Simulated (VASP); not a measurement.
Input:

```xyz
2
Lattice="0.0000 3.1858 3.1858 3.1858 0.0000 3.1858 3.1858 3.1858 0.0000" Properties=species:S:1:pos:R:3 pbc="T T T"
Sn     0.0038     0.1198    -0.0475
Te     3.1820     3.0660     3.2333
```

Level of theory: PBE GGA, VASP's PBE PAW potentials (set 64) (plane waves; VASP). Run with 300 eV cut-off, 9×9×9 Γ-centred mesh, first-order Methfessel-Paxton smearing of 0.27 eV, potentials Sn_d Te.

At this cut-off the stress carries a Pulay error, which pulls relaxed volumes low.

Q: Which forces act on the atoms, in eV/Å?

A: 
```json
[
 {"atom": "Sn1", "Fx": "-0.005", "Fy": "-0.249", "Fz": "0.064"},
 {"atom": "Te2", "Fx": "0.005", "Fy": "0.249", "Fz": "-0.064"}
]
```

Q: Give the stress tensor in GPa (positive for a compressed cell).

A: 
```
 0.66   0.02  -0.01
 0.02   2.43  -0.18
-0.01  -0.18   0.92
```
The pressure is its mean diagonal, 1.34 GPa.

The structure comes from a computed database's SnTe entry; how it stands against other phases isn't given here. The cell was not relaxed at this level, atoms are displaced from their ideal sites.
